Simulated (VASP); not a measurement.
Level of theory: PBE GGA, VASP's PBE PAW potentials (set 64) (plane waves; VASP).

Input for VASP

INCAR:
```
! general
SYSTEM =VN
PREC   =Accurate
ENCUT  =400   ! plane-wave cut-off (eV)
LREAL  =.FALSE.   ! projection in real space or not
LASPH  =.TRUE.

! electronic loop
EDIFF  =1E-6   ! SCF stop (eV)
NELM   =100   ! most electronic steps
ALGO   =Normal   ! blocked Davidson
LMAXMIX=4   ! l cut-off of mixed one-centre charges

! smearing
ISMEAR =0
SIGMA  =0.2   ! width (eV)

! functional
GGA    =PE   ! PBE

! ions
ISIF   =2   ! forces and stress, cell fixed

! output
LWAVE  =.FALSE.
LCHARG =.FALSE.
```

### POSCAR
```
VN
1
    0.0000000000     2.0851520000     2.0851520000
    2.0851520000     0.0000000000     2.0851520000
    2.0851520000     2.0851520000     0.0000000000
V N
1 1
Direct
  0.0000000000   0.0000000000   0.0000000000
  0.5000000000   0.5000000000   0.5000000000
```

### KPOINTS
```
kpoints
0
Gamma
 8 8 8
0 0 0
```

POTCAR, in this order: V_sv N (PBE.64 set). Program: vasp_std.

At this cut-off the stress carries a Pulay error, which pulls relaxed volumes low. Gaps are read on the run's mesh, which can miss a band edge.

Question: Predict the energy per atom (σ→0), pressure, band gap (on the k-mesh).

Answer: 
```json
{
 "energy per atom (σ→0)": "-9.637 eV/atom",
 "band gap (on the k-mesh)": "none (metal, semimetal or under 0.01 eV)",
 "pressure": "-15.66 GPa"
}
```

OSZICAR:
```
...
DAV:   8    -0.193115262919E+02    0.14514E+00   -0.79542E-01   818   0.131E+01    0.131E+00
DAV:   9    -0.192962535677E+02    0.15273E-01   -0.44028E-02   830   0.295E+00    0.383E-01
DAV:  10    -0.192948178754E+02    0.14357E-02   -0.49080E-03  1025   0.947E-01    0.318E-01
DAV:  11    -0.192945415563E+02    0.27632E-03   -0.27364E-03   759   0.712E-01    0.181E-01
DAV:  12    -0.192944660804E+02    0.75476E-04   -0.23462E-04   759   0.223E-01    0.514E-02
DAV:  13    -0.192944646590E+02    0.14213E-05   -0.29595E-05   809   0.635E-02    0.691E-03
DAV:  14    -0.192944643226E+02    0.33640E-06   -0.11453E-06   470   0.152E-02
   1 F= -.19294464E+02 E0= -.19274351E+02  d E =-.402257E-01
```

The structure is rocksalt VN from a computed database's entry, with the cell scaled away from that entry's size, so the pressure is not that of a relaxed crystal; how it stands against other phases isn't given here. The cell was not relaxed at this level. The k-mesh is coarse (spacing up to 0.33 per Å, 2π included), so the numbers may not be converged in it. The run is one of a series of settings (KPOINTS 8×8×8 Γ-centred mesh against the base run), some of them coarse on purpose. The run is not spin-polarised, so no magnetic state was tried. VASP warned that the highest band is occupied, so more bands are needed.
